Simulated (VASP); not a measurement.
# Ni5C2 in VASP: notebook

The runs below take Ni5C2 through single point, with vdW-DF, vdW-DF2, optB88-vdW, optB86b-vdW, rev-vdW-DF2.

Everything below comes from runs of VASP 6.6.1. Logs are shortened: lines on timing, memory, paths and dates and some standing lists are left out, and cuts for length are marked.

**1. Starting point**

The cell holds a slab with vacuum, 7 atoms: a = 2.492 Å, b = 2.492 Å, c = 29.136 Å, α = 90.00°, β = 90.00°, γ = 120.00°.

The cell was built by a generator and needn't be a form met in nature.

**2. Single point, vdW-DF, collinear spin, ferromagnetic start**

INCAR

```
SYSTEM = Ni5C2
PREC = Accurate
ENCUT = 520
EDIFF = 1E-6
ISMEAR = -1
SIGMA = 0.05
LREAL = .FALSE.
LASPH = .TRUE.
NELM = 100
ALGO = Normal
ISIF = 2
LWAVE = .FALSE.
LCHARG = .FALSE.
ISPIN = 2
MAGMOM = 1 1 1 1 1 0 0
LORBIT = 11
LMAXMIX = 4
GGA = RE
LUSE_VDW = .TRUE.
AGGAC = 0.0
NBANDS = 42
```

KPOINTS

```
regular mesh
0
G
  12 12 1
  0 0 0
```

POSCAR

```
Ni5C2
1.0
    2.4920000000      0.0000000000      0.0000000000
   -1.2460000000      2.1581353062      0.0000000000
    0.0000000000      0.0000000000     29.1360000000
Ni C
5 2
Direct
    0.0000000000      0.0000000000      0.2230917079
    0.3333333333      0.6666666667      0.2929022515
    0.6666666667      0.3333333333      0.3627127952
    0.0000000000      0.0000000000      0.4325233388
    0.3333333333      0.6666666667      0.5023338825
    0.3333333333      0.6666666667      0.7769082921
    0.6666666667      0.3333333333      0.7769082921
```

Potentials or basis: VASP PAW PBE potentials, release 64 (Ni, C).

Launch:

```console
$ cat potpaw_PBE.64/Ni/POTCAR potpaw_PBE.64/C/POTCAR > POTCAR
$ mpirun -np 1 vasp_std > vasp.out
```

OUTCAR:

```text
SYSTEM = Ni5C2
   PREC = Accurate
   ENCUT = 520
   EDIFF = 1E-6
   ISMEAR = -1
   LREAL = .FALSE.
   LASPH = .TRUE.
   NELM = 100
   ISIF = 2
   ISPIN = 2
   LORBIT = 11
   GGA = RE

 ion  position               nearest neighbor table
   1  0.000  0.000  0.223-   2 2.49   2 2.49   2 2.49
   2  0.333  0.667  0.293-   1 2.49   1 2.49   1 2.49   3 2.49   3 2.49   3 2.49
   3  0.667  0.333  0.363-   4 2.49   4 2.49   4 2.49   2 2.49   2 2.49   2 2.49
   4  0.000  0.000  0.433-   3 2.49   3 2.49   3 2.49   5 2.49   5 2.49   5 2.49
   5  0.333  0.667  0.502-   4 2.49   4 2.49   4 2.49
   6  0.333  0.667  0.777-   7 1.44   7 1.44   7 1.44
   7  0.667  0.333  0.777-   6 1.44   6 1.44   6 1.44

  LATTYP: Found a hexagonal cell.
 ALAT       =     2.4920000000
 C/A-ratio  =    11.6918138042

  Lattice vectors:

 A1 = (   2.4920000000,   0.0000000000,   0.0000000000)
 A2 = (  -1.2460000000,   2.1581353062,   0.0000000000)
 A3 = (   0.0000000000,   0.0000000000,  29.1360000000)

Analysis of symmetry for initial positions (statically):
=====================================================================
 Subroutine PRICEL returns:
 Original cell was already a primitive cell.

 Routine SETGRP: Setting up the symmetry group for a
 hexagonal supercell.

 Subroutine GETGRP returns: Found  6 space group operations
 (whereof  6 operations were pure point group operations)
 out of a pool of 24 trial point group operations.

The static configuration has the point symmetry C_3v.

Analysis of symmetry for dynamics (positions and initial velocities):
=====================================================================
 Subroutine PRICEL returns:
 Original cell was already a primitive cell.

 Routine SETGRP: Setting up the symmetry group for a
 hexagonal supercell.

 Subroutine GETGRP returns: Found  6 space group operations
 (whereof  6 operations were pure point group operations)
 out of a pool of 24 trial point group operations.

The dynamic configuration has the point symmetry C_3v.

Analysis of structural, dynamic, and magnetic symmetry:
=====================================================================
 Subroutine PRICEL returns:
 Original cell was already a primitive cell.

 Routine SETGRP: Setting up the symmetry group for a
 hexagonal supercell.

 Subroutine GETGRP returns: Found  6 space group operations
 (whereof  6 operations were pure point group operations)
 out of a pool of 24 trial point group operations.

[... 146 lines left out ...]
 Free energy of the ion-electron system (eV)
  ---------------------------------------------------
  ext. energy  EPLUGINS =         0.00000000
  ---------------------------------------------------
  free energy    TOTEN  =       -23.41925402 eV

  energy without entropy =      -23.34277352  energy(sigma->0) =      -23.38101377

 E-fermi :   1.2361     XC(G=0):  -7.0379

 val. band max:        1.2278534614   @ k =   0.5000  -0.0000   0.0000
 cond. band min:       1.2473493486   @ k =   0.4167   0.1667   0.0000
 fundamental gap:      0.0194958873
 Fermi energy:         1.2360845420

 spin component 1

 k-point     1 :       0.0000    0.0000    0.0000
  band No.  band energies     occupation
      1     -18.0098      1.00000
      2      -7.2677      1.00000
      3      -6.3259      1.00000
      4      -6.1115      1.00000
      5      -5.0081      1.00000
      6      -3.8557      1.00000
[... 825 lines left out ...]
     40       9.3758      0.00000
     41      10.5081      0.00000
 Fermi energy:         1.2360845420

 spin component 2

 k-point     1 :       0.0000    0.0000    0.0000
  band No.  band energies     occupation
      1     -18.0098      1.00000
      2      -7.3188      1.00000
      3      -6.3746      1.00000
      4      -6.1114      1.00000
      5      -5.0163      1.00000
      6      -3.7063      1.00000
[... 825 lines left out ...]
     40       9.5387      0.00000
     41      10.6924      0.00000
 [bands above 41 left out]

------------------------ aborting loop because EDIFF is reached ----------------------------------------

  FORCE on cell =-STRESS in cart. coord.  units (eV):
  Direction    XX          YY          ZZ          XY          YZ          ZX
  --------------------------------------------------------------------------------------
  -------------------------------------------------------------------------------------
  Total        0.2239059      0.2239059      1.4192440      0.0000000      0.0000000      0.0000000
  in kB        2.2893886      2.2893886     14.5114570      0.0000000      0.0000000      0.0000000
  external PRESSURE =       6.3634114 kB  Pullay stress =       0.0000000 kB

 VOLUME and BASIS-vectors are now :
 -----------------------------------------------------------------------------
  energy-cutoff  :      520.00
  volume of cell :      156.70
      direct lattice vectors                 reciprocal lattice vectors
     2.492000000  0.000000000  0.000000000     0.401284109  0.231681488  0.000000000
    -1.246000000  2.158135306  0.000000000     0.000000000  0.463362977  0.000000000
     0.000000000  0.000000000 29.136000000     0.000000000  0.000000000  0.034321801

 POSITION                                       TOTAL-FORCE (eV/Angst)
 -----------------------------------------------------------------------------------
      0.00000      0.00000      6.50000        -0.000000      0.000000     -0.129036
     -0.00000      1.43876      8.53400         0.000000      0.000000     -0.104775
      1.24600      0.71938     10.56800         0.000000     -0.000000     -0.000581
      0.00000      0.00000     12.60200        -0.000000      0.000000      0.104187
     -0.00000      1.43876     14.63600        -0.000000      0.000000      0.134270
     -0.00000      1.43876     22.63600        -0.000000      0.000000     -0.002035
      1.24600      0.71938     22.63600        -0.000000      0.000000     -0.002030
 -----------------------------------------------------------------------------------
    total drift:                                0.000001     -0.000001     -0.001536

  FREE ENERGIE OF THE ION-ELECTRON SYSTEM (eV)
  ---------------------------------------------------
  free  energy   TOTEN  =       -23.4192540188 eV

  energy  without entropy=      -23.3427735158  energy(sigma->0) =      -23.38101377

Total vdW correction in eV:     10.9602596

 total charge

# of ion       s       p       d       tot
------------------------------------------
    1        0.486   0.366   8.334   9.186
    2        0.490   0.478   8.346   9.315
    3        0.497   0.481   8.344   9.322
    4        0.490   0.478   8.346   9.315
    5        0.486   0.366   8.334   9.186
    6        0.860   1.762   0.000   2.622
    7        0.860   1.762   0.000   2.622
--------------------------------------------------
tot          4.170   5.693  41.705  51.568

 magnetization (x)

# of ion       s       p       d       tot
------------------------------------------
    1       -0.005  -0.022   0.692   0.665
    2       -0.008  -0.026   0.712   0.679
    3       -0.006  -0.024   0.686   0.656
    4       -0.008  -0.026   0.712   0.678
    5       -0.005  -0.022   0.691   0.664
    6       -0.000  -0.000   0.000  -0.000
    7       -0.000  -0.000   0.000  -0.000
--------------------------------------------------
tot         -0.031  -0.120   3.492   3.341
```

Run time: 18 min. Hardware: 1 thread of Intel Xeon 6975P-C (Granite Rapids), shared host; peak memory 0.91 GiB.

What came out:

```yaml
Free_energy: -23.4193 eV
Largest_force: 0.134 eV/Å
Band_gap_on_the_k_mesh: none (metal or under the smearing width)
Net_moment: 3.28 μB per cell
Site_moments: Ni +0.67, +0.68, +0.66; C -0.00 μB
Valence_electrons_inside_the_program's_atomic_spheres: Ni 9.19, 9.31, 9.32; C 2.62
```

Forces in eV/Å, atoms in the order of the input:
```
Ni   0.000  0.000 -0.129
Ni   0.000  0.000 -0.105
Ni   0.000  0.000 -0.001
Ni   0.000  0.000  0.104
Ni   0.000  0.000  0.134
C    0.000  0.000 -0.002
C    0.000  0.000 -0.002
```

Levels at points of the mesh, in eV from the Fermi level:
Spin up:
```csv
k point,band 27,band 28,band 29,band 30,band 31,band 32,band 33,band 34
"(0.00, 0.00, 0.00)",-1.23,-0.99,-0.99,-0.70,-0.70,-0.61,-0.61,-0.43
"(0.50, 0.00, 0.00)",-0.53,-0.38,-0.38,0.63,1.66,1.71,2.35,2.69
```
Spin down:
| k point | band 24 | band 25 | band 26 | band 27 | band 28 | band 29 |
| --- | --- | --- | --- | --- | --- | --- |
| (0.00, 0.00, 0.00) | -0.70 | -0.70 | -0.59 | -0.59 | -0.35 | -0.35 |
| (0.50, 0.00, 0.00) | 0.16 | 0.21 | 0.24 | 0.31 | 0.42 | 0.44 |

Caveat: the PAW data sets were made with another functional, which shifts forces and pressure a little.

**3. Single point, vdW-DF2, collinear spin, ferromagnetic start**

Edit INCAR of step 2 so:

```diff
@@ -17,5 +17,6 @@
 LMAXMIX = 4
-GGA = RE
+GGA = ML
 LUSE_VDW = .TRUE.
 AGGAC = 0.0
+ZAB_VDW = -1.8867
 NBANDS = 42
```

KPOINTS is that of step 2.

POSCAR is that of step 2.

Potentials or basis: VASP PAW PBE potentials, release 64 (Ni, C).

Launch:

```console
$ cat potpaw_PBE.64/Ni/POTCAR potpaw_PBE.64/C/POTCAR > POTCAR
$ mpirun -np 1 vasp_std > vasp.out
```

It took 17 min on 1 thread of Intel Xeon 6975P-C (Granite Rapids), shared host; peak memory 0.9 GiB.

The run converged. Its results:

```
Free energy                                           : -24.6471 eV
Largest force                                         : 0.332 eV/Å
Band gap on the k mesh                                : none (metal or under the smearing width)
Net moment                                            : 3.15 μB per cell
Site moments                                          : Ni +0.64, +0.65, +0.63; C +0.00 μB
Valence electrons inside the program's atomic spheres : Ni 9.21, 9.34, 9.35; C 2.63
```

Forces in eV/Å, atoms in the order of the input:
```
Ni   0.000  0.000 -0.329
Ni   0.000  0.000 -0.101
Ni   0.000  0.000  0.000
Ni   0.000  0.000  0.100
Ni   0.000  0.000  0.332
C    0.000  0.000 -0.001
C    0.000  0.000 -0.001
```

Levels at points of the mesh, in eV from the Fermi level:
Spin up:
| k point | band 28 | band 29 | band 30 | band 31 | band 32 | band 33 |
| --- | --- | --- | --- | --- | --- | --- |
| (0.00, 0.00, 0.00) | -0.93 | -0.93 | -0.63 | -0.63 | -0.54 | -0.54 |
| (0.50, 0.00, 0.00) | -0.31 | -0.31 | 0.73 | 1.69 | 1.76 | 2.43 |
Spin down:
| k point | band 23 | band 24 | band 25 | band 26 | band 27 | band 28 | band 29 | band 30 |
| --- | --- | --- | --- | --- | --- | --- | --- | --- |
| (0.00, 0.00, 0.00) | -1.33 | -0.73 | -0.73 | -0.61 | -0.61 | -0.36 | -0.36 | -0.26 |
| (0.50, 0.00, 0.00) | -0.03 | 0.14 | 0.20 | 0.24 | 0.31 | 0.42 | 0.44 | 0.86 |

Caveat: the PAW data sets were made with another functional, which shifts forces and pressure a little.

**4. Single point, optB88-vdW, collinear spin, ferromagnetic start**

Edit INCAR of step 3 so:

```diff
@@ -17,6 +17,7 @@
 LMAXMIX = 4
-GGA = ML
+GGA = BO
 LUSE_VDW = .TRUE.
 AGGAC = 0.0
-ZAB_VDW = -1.8867
+PARAM1 = 0.1833333333
+PARAM2 = 0.22
 NBANDS = 42
```

KPOINTS is that of step 3.

POSCAR is that of step 3.

Launch:

```console
$ cat potpaw_PBE.64/Ni/POTCAR potpaw_PBE.64/C/POTCAR > POTCAR
$ mpirun -np 1 vasp_std > vasp.out
```

Wall time 24 min (1 thread of Intel Xeon 6975P-C (Granite Rapids), shared host); peak memory 0.91 GiB.

The run converged. Its results:

| Property | Result |
| --- | --- |
| Free energy | -27.8105 eV |
| Largest force | 0.198 eV/Å |
| Band gap on the k mesh | none (metal or under the smearing width) |
| Net moment | 3.24 μB per cell |
| Site moments | Ni +0.65, +0.67; C -0.00 μB |
| Valence electrons inside the program's atomic spheres | Ni 9.19, 9.32, 9.33; C 2.61 |

Forces on the atoms (eV/Å):
```
Ni   0.000  0.000  0.198
Ni   0.000  0.000 -0.115
Ni   0.000  0.000  0.002
Ni   0.000  0.000  0.113
Ni   0.000  0.000 -0.194
C    0.000  0.000 -0.002
C    0.000  0.000 -0.002
```

Levels at points of the mesh, in eV from the Fermi level:
Spin up:
```
           k point  band 26  band 27  band 28  band 29  band 30  band 31  band 32  band 33  band 34  band 35
(0.00, 0.00, 0.00)    -1.21    -1.21    -0.97    -0.97    -0.68    -0.68    -0.58    -0.58    -0.41     0.28
(0.50, 0.00, 0.00)    -0.56    -0.50    -0.35    -0.35     0.61     1.65     1.69     2.33     2.67     2.68
```
Spin down:
```
           k point  band 24  band 25  band 26  band 27  band 28  band 29
(0.00, 0.00, 0.00)    -0.69    -0.69    -0.57    -0.57    -0.33    -0.33
(0.50, 0.00, 0.00)     0.16     0.21     0.22     0.30     0.41     0.43
```

Caveat: the PAW data sets were made with another functional, which shifts forces and pressure a little.

(Continued in part 2 of 2.)
